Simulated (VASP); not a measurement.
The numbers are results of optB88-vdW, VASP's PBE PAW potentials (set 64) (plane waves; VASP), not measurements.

VASP ran on this input.

INCAR:
```
# general
SYSTEM   = Nb
PREC     = Accurate
ENCUT    = 520
LREAL    = .FALSE.   # projection in real space or not
LASPH    = .TRUE.   # aspherical one-centre terms
ICHARG   = 11   # fixed density

# electronic loop
EDIFF    = 1E-7   # SCF stop (eV)
NELM     = 100   # most electronic steps
ALGO     = Normal   # blocked Davidson
LMAXMIX  = 4

# smearing
ISMEAR   = 0   # Gaussian
SIGMA    = 0.05

# functional
GGA      = BO
LUSE_VDW = .TRUE.
AGGAC    = 0.0
PARAM1   = 0.1833333333
PARAM2   = 0.22

# output
LWAVE    = .FALSE.
LCHARG   = .FALSE.
LORBIT   = 11   # lm-projected
```

**KPOINTS**
```
k-points along high-symmetry lines
15
Line-mode
Reciprocal
  0.000000   0.000000   0.000000 ! GAMMA
  0.500000  -0.500000   0.500000 ! H

  0.500000  -0.500000   0.500000 ! H
  0.000000  -0.000000   0.500000 ! N

  0.000000  -0.000000   0.500000 ! N
  0.000000   0.000000   0.000000 ! GAMMA

  0.000000   0.000000   0.000000 ! GAMMA
  0.250000   0.250000   0.250000 ! P

  0.250000   0.250000   0.250000 ! P
  0.500000  -0.500000   0.500000 ! H

  0.250000   0.250000   0.250000 ! P
  0.000000  -0.000000   0.500000 ! N
```

POSCAR:
```
Nb
1
   -1.6519438624     1.6519438624     1.6519438624
    1.6519438624    -1.6519438624     1.6519438624
    1.6519438624     1.6519438624    -1.6519438624
Nb
1
Direct
  0.0000000000   0.0000000000   0.0000000000
```

POTCAR, in this order: Nb_sv (PBE.64 set). Program: vasp_std. Read from the step before: CHGCAR.

Output

**OSZICAR**
```
       N       E                     dE             d eps       ncg     rms          rms(c)
DAV:   1     0.121461055313E+03    0.12146E+03   -0.76143E+03  1808   0.130E+03
DAV:   2    -0.236636637702E+01   -0.12383E+03   -0.11978E+03  1916   0.448E+02
DAV:   3    -0.774557144531E+01   -0.53792E+01   -0.51161E+01  2600   0.796E+01
DAV:   4    -0.807790429569E+01   -0.33233E+00   -0.32674E+00  2536   0.173E+01
DAV:   5    -0.809100185470E+01   -0.13098E-01   -0.13083E-01  2696   0.268E+00
DAV:   6    -0.809123756354E+01   -0.23571E-03   -0.23566E-03  2522   0.322E-01
DAV:   7    -0.809123995079E+01   -0.23872E-05   -0.23867E-05  2704   0.355E-02
DAV:   8    -0.809123997961E+01   -0.28819E-07   -0.28518E-07  2356   0.341E-03
   1 F= -.80912400E+01 E0= -.80883594E+01  d E =-.576115E-02
```

File OUTCAR:
```
 val. band max:       11.4233779821   @ k =   0.0000   0.0000   0.3214

 cond. band min:      11.4636987741   @ k =   0.0357  -0.0357   0.0357



 k-point     1 :       0.0000    0.0000    0.0000
  band No.  band energies     occupation
      1     -43.3024      2.00000
      2     -18.6115      2.00000
      3     -18.6115      2.00000
      4     -18.6115      2.00000
      5       5.2489      2.00000
      6      11.4167      1.28012
      7      11.4167      1.28011
      8      11.4167      1.28011
      9      14.3302      0.00000
     10      14.3302      0.00000

 k-point     2 :       0.0357   -0.0357    0.0357
  band No.  band energies     occupation
      1     -43.2965      2.00000
      2     -18.6370      2.00000
      3     -18.6226      2.00000
      4     -18.6226      2.00000
      5       5.3548      2.00000
      6      11.4052      1.50523
      7      11.4052      1.50522
      8      11.4637      0.33125
      9      14.1703      0.00000
     10      14.3835      0.00000

 k-point     3 :       0.0714   -0.0714    0.0714
  band No.  band energies     occupation
      1     -43.2790      2.00000
      2     -18.7099      2.00000
      3     -18.6555      2.00000
      4     -18.6555      2.00000
      5       5.6644      2.00000
      6      11.3809      1.82910
      7      11.3809      1.82909
      8      11.6044      0.00000
      9      13.7274      0.00000
     10      14.5381      0.00000

 k-point     4 :       0.1071   -0.1071    0.1071
  band No.  band energies     occupation
      1     -43.2511      2.00000
      2     -18.8200      2.00000
      3     -18.7087      2.00000
      4     -18.7087      2.00000
      5       6.1516      2.00000
      6      11.3688      1.91321
      7      11.3688      1.91321
      8      11.8363      0.00000
      9      13.0859      0.00000
     10      14.7754      0.00000

 k-point     5 :       0.1429   -0.1429    0.1429
  band No.  band energies     occupation
...
```

The density is held fixed in this step, so its total energy and stress have no physical meaning. The occupations, and the valence and conduction band edges read from them, rest on a Fermi level set by the k-points of the path alone, not by a uniform mesh. The printed conduction band minimum lies slightly above the valence band maximum, but this is no band gap: it is only the spacing between sampled levels on either side of that Fermi level. The partly filled bands show that Nb is a metal. For the true Fermi level, take the one from the self-consistent run on a uniform mesh.

The compound is Nb in the bcc structure. It was relaxed first.
